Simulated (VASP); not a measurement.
Input:

```xyz
2
Lattice="0.0000 2.2673 2.2673 2.2673 0.0000 2.2673 2.2673 2.2673 0.0000" Properties=species:S:1:pos:R:3 pbc="T T T"
Nb     0.0000     0.0000     0.0000
C      2.2673     2.2673     2.2673
```

Calculation: PBE GGA with D3 dispersion (Becke-Johnson damping), VASP's PBE PAW potentials (set 64) (plane waves; VASP 6.6.1). Run with 520 eV cut-off, 14×14×14 Γ-centred mesh, first-order Methfessel-Paxton smearing of 0.10 eV, potentials Nb_sv C.

Question: Give the stress tensor in GPa (positive for a compressed cell).

Answer: 
```
-16.28    0.00    0.00
  0.00  -16.28    0.00
  0.00    0.00  -16.28
```
The pressure is its mean diagonal, -16.28 GPa.

The compound is NbC in the rock salt structure. This cell is one point of a volume scan, at 1.06 of the reference volume. The electron count is odd and the run is not spin-polarised, which forces a metal.
